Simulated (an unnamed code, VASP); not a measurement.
**PtS2: VASP beside the unnamed code**

One calculation is typed for both programs; each brings its own data sets. How far apart do they land? The cell is taken from a series of runs on this material, whose earlier steps may have relaxed, scaled, displaced or heated it; both programs get it as it stands.

Main program and level: unnamed code; plane waves, with VASP 6.6.1 beside it; PBE.

## Step 1: The structure

The cell holds 3 atoms: 1 Pt and 2 S. Cell: a = 3.485 Å, b = 3.485 Å, c = 30.000 Å, α = 90.0°, β = 90.0°, γ = 120.0°. Vacuum lies along c.

## Step 2: unnamed code: zone-centre phonons, PBE, pair 1

The unnamed code runs on its PAW soft_1 files.

Second derivatives magnify differences that forces hide, and they need a tight electronic threshold.

File input.yaml:

```yaml
crystal:
  lattice:
    - [3.485238871, 0.0, 0.0]
    - [-1.7426194355, 3.0183054005, 0.0]
    - [0.0, 0.0, 30.0]
  atoms:
    - { symbol: Pt, position: [0.3333333333, 0.6666666667, 0.3333333333] }
    - { symbol: S, position: [0.6666666667, 0.3333333333, 0.3796361141] }
    - { symbol: S, position: [0.6666666667, 0.3333333333, 0.2870305526] }
  periodic: [true, true, false]
kpoints:
  mp_grid: { grid: [15, 15, 1] }
hamiltonian:
  xc: pbe
  pseudopotentials: { kind: paw, paw: { folder: soft_1 } }
scf:
  occupations: { method: methfessel_paxton, width: 0.2 }
output:
  eigenvalues: true
phonons:
  method: dfpt
```

The run is started by

```console
dft run input.yaml --threads 4 --pin off --max-ram 16384MiB --backend cpu --events-out ev --progress --plain --runs-dir out
```

Numbers of over 12 decimals in the logs are rounded to 6 here.

Output:

```text
Engine: dft, aarch64-unknown-linux-gnu
Pseudopotentials: kind: paw
Pseudopotential: Pt, paw, valence charge 18, recommended cutoff 420 eV (normal), soft_1/Pt.paw
Pseudopotential: S, paw, valence charge 6, recommended cutoff 420 eV (normal), soft_1/S.paw
Functional definition: PBE
  parameter kappa = 0.804
  parameter beta = 0.066725
  exchange = pbe_x(kappa = kappa, mu = beta*pi^2/3)
  correlation = pbe_c(beta = beta)
Crystal: 3 atoms, lattice volume = 315.585 Å³
Basis set: ecut = 420 eV, 6167 PW (Γ), exchange–correlation on 48×48×432 points (8 copies of the dense FFT grid, shifted against one another)
Bands: 19, of which v1, the nominal top of the filled ones, is band 15 counted from 1 (14 counted from 0)
Symmetry: 12 space group operations
k-points: 64 of 225 (irreducible under 2 space group operations, time reversal used)
Non-local potential: Pt, projectors of the file, l = 0: 3, l = 1: 2, l = 2: 2, l = 3: 1
Non-local potential: S, projectors of the file, l = 0: 2, l = 1: 2, l = 2: 1
PAW form: soft (Blöchl's): semilocal exchange-correlation on the pseudo side does not see the compensation charge
PAW one-centre angular grid: Pt, 590 points (default); XC on 64 Gauss nodes
PAW one-centre angular grid: S, 110 points (default); XC on 64 Gauss nodes
Initial density: superposition of atomic densities (neutral atoms: chi_scale 0, normalization atom)
Initial wavefunctions: pseudopotential atomic-orbital guess
Functional: x = pbe(κ = 0.804, μ = 0.219515), c = pbe(β = 0.066725)
SCF iter   1: F=—  HF=-14329.162708 eV  |F-HF|=—  |Δ(HF+E_count)|=         —  Δρ=3.81e-2  dr2=6.16e0  ethr=3.10e-3  ⟨swp⟩=15.5  Hψ=11697  notcnv=0
preconditioner: auto → LDOS  [metal: Δε(μ)=0.028 eV  Ē_g=8.567 eV  σ=0.200 eV  W_gap=0.12  n_scr=16 (ndim 8)  ℏωp=9.8 eV  f_vac=0.778  D(μ)=3.02/eV (n_scr^D=12)  β→1.0]
SCF iter   2: F=—  HF=-14328.319503 eV  |F-HF|=—  |Δ(HF+E_count)|=   8.43e-1  S|Δr|=    0.00e0  Δρ=1.16e-2  dr2=7.92e-1  ethr=3.10e-3  ⟨swp⟩=3.1  Hψ=3281  notcnv=0
SCF iter   3: F=—  HF=-14328.214136 eV  |F-HF|=—  |Δ(HF+E_count)|=   1.05e-1  S|Δr|=    0.00e0  Δρ=7.61e-3  dr2=2.38e-1  ethr=2.64e-3  ⟨swp⟩=4.2  Hψ=3611  notcnv=0
SCF iter   4: F=—  HF=-14328.150120 eV  |F-HF|=—  |Δ(HF+E_count)|=   6.40e-2  S|Δr|=    0.00e0  Δρ=1.40e-3  dr2=1.61e-2  ethr=7.94e-4  ⟨swp⟩=3.2  Hψ=3121  notcnv=0
SCF iter   5: F=—  HF=-14328.147841 eV  |F-HF|=—  |Δ(HF+E_count)|=   2.28e-3  S|Δr|=    0.00e0  Δρ=3.34e-4  dr2=1.56e-4  ethr=5.37e-5  ⟨swp⟩=3.5  Hψ=2870  notcnv=0
SCF iter   6: F=—  HF=-14328.148008 eV  |F-HF|=—  |Δ(HF+E_count)|=   1.67e-4  S|Δr|=    0.00e0  Δρ=4.65e-5  dr2=6.34e-6  ethr=5.20e-7  ⟨swp⟩=3.7  Hψ=2947  notcnv=0
SCF iter   7: F=—  HF=-14328.148023 eV  |F-HF|=—  |Δ(HF+E_count)|=   1.54e-5  S|Δr|=    0.00e0  Δρ=1.19e-5  dr2=5.11e-7  ethr=2.11e-8  ⟨swp⟩=3.4  Hψ=2826  notcnv=0
SCF iter   8: F=—  HF=-14328.148131 eV  |F-HF|=—  |Δ(HF+E_count)|=   1.08e-4  S|Δr|=    0.00e0  Δρ=2.85e-6  dr2=3.17e-8  ethr=1.70e-9  ⟨swp⟩=3.4  Hψ=2711  notcnv=0
SCF iter   9: F=—  HF=-14328.148131 eV  |F-HF|=—  |Δ(HF+E_count)|=   7.02e-8  S|Δr|=    0.00e0  Δρ=5.05e-7  dr2=7.62e-10  ethr=1.06e-10  ⟨swp⟩=3.7  Hψ=2879  notcnv=0
SCF iter  10: F=—  HF=-14328.148131 eV  |F-HF|=—  |Δ(HF+E_count)|=   8.69e-9  S|Δr|=    0.00e0  Δρ=1.23e-7  dr2=4.91e-11  ethr=2.54e-12  ⟨swp⟩=3.8  Hψ=3203  notcnv=0
SCF iter  11: F=-14328.148131 eV  HF=-14328.148131 eV  |F-HF|=5.09e-11  |Δ(HF+E_count)|=  7.64e-10  S|Δr|=    0.00e0  Δρ=2.87e-8  dr2=3.93e-12  ethr=1.00e-12  ⟨swp⟩=17.6  Hψ=11173  notcnv=0
SCF 1 converged in 11 iterations: F = -14328.148131 eV  dr2 = 3.93e-12
  greatest PAW one-centre occupation: 1.000 electrons in one spin orbital (limit 2), on the Pt atom at site 0 (counted from 0), in its partial waves of l = 0
DFPT response loops at Γ: preconditioner auto → none (partly filled bands, converged f_vac=0.779); β = 0.50; Broyden in place of MSR1
SCF converged after 11 iterations
Stability not checked: this state was not tested for a lower state beside it, because cold or Methfessel-Paxton smearing, or corrected tetrahedra, fill the levels in a way that the test cannot read (fill_not_monotonic; see scf.lower_state_search)
Free energy (F): -14328.148131 eV
Harris-Foulkes:  -14328.148131 eV  (|F-HF|=5.09e-11)
Internal energy: -14328.145832 eV  (E = F + TS)
E sigma→0 (E₀):  -14328.147556 eV
Entropy (-TS):   -0.002299 eV (-0.766 meV/atom)
Fermi energy:    -5.193972 eV
Step filling:    the computed levels leave a gap of 0.0000 eV = 0.0 smearing widths at the electron count; against every level under it full and every level over it empty, smearing changes F+E_penalty+E_count by -2.390 meV and its σ→0 estimate by -1.815 meV
--- Per-component energies (eV) ---
  E_band       = -797.853803
  E_kinetic    = 803.134442
  E_local      = -51508.442739  (includes V_loc(G=0)·N_el)
  E_nonlocal   = 273.057434
  E_hartree    = 25201.985054
  E_xc         = -407.239967
  E_vxc        = -432.965175  (∫ρ·V_xc dr)
  E_paw        = -10700.660641  (= ΣΔE_a)
  E_vpaw       = -336.609283  (= ΣTr[D̂ρ^β])
  E_aug_tail   = 0.001113  (compensation charges beyond the density's cutoff)
  E_ewald      = 22010.019473
  E_smearing   = -0.002299  (= −TS)
  E_closure    = -0.000000  (closes the sum)
  Σ components = -14328.148131   (vs F -14328.148131, Δ=0.00e0)
--- Band table (eV; the first three rows and the last of 64) ---
  k-point 0: bands = [... 11 lower, -7.5489, -6.7837, -4.8910, -4.8910, -4.5027, -4.5027, -2.1691, -0.4506]
  k-point 1: bands = [... 11 lower, -7.6112, -6.7338, -5.0219, -4.8324, -4.6791, -4.5980, -1.9073, -0.3820]
  k-point 2: bands = [... 11 lower, -7.7990, -6.6605, -5.2702, -5.0550, -4.8599, -4.6746, -1.3060, -0.1849]
  k-point 63: bands = [... 11 lower, -8.8174, -7.7350, -7.3589, -5.9457, -4.8176, -3.8517, -0.4098, 1.4577]
--- Phonons (Γ-DFPT): 4 representative perturbations + reference, on 64 of 225 k-points (Σ response iterations 23) ---
  k mesh reduced under 2 symmetry operations, with k and −k counted as one. Each operation leaves every solved perturbation unchanged. A smaller set is not used because it would not reduce the number of displacements times k-points to solve
  ASR residual: 1.161e-4 → 0.000e0 eV/Å²; symmetrization residual: 1.753e-5 eV/Å²
  ASR residual per site (eV/Å²): 1.16e-4 1.21e-5 1.21e-5
  Γ frequencies (cm⁻¹): -75.12 -75.12 0.00 0.00 0.00 89.29 126.50 126.50 306.84
  non-analytic LO–TO correction: not included (Born effective charges unavailable; polar crystals: no LO–TO splitting at Γ)
```

Wall time 72 s (4 threads of Arm Neoverse V1, shared host); peak memory 1.5 GiB.

In the SCF lines HF is the Harris–Foulkes energy and dr2 the Hartree energy of the density residual, in eV; the loop may stop once dr2 is under the threshold and the program's other checks hold. Hψ counts applications of the Hamiltonian.

(Continued in part 2 of 3.)

[Lines on the potential files, build, host, timing and source positions are cut from VASP's logs without a mark.]

[Logs are printed without paths, hosts, clocks, repeated set-up lines and the standing remarks that a program may print on its own settings, such as how far it seeks lower states.]

[Hosts, paths, dates, database ids (printed as entryN), source tags and the programs' standing remarks are cut or masked in the printed files.]

[VASP runs that did not converge can be left out without a line of their own.]
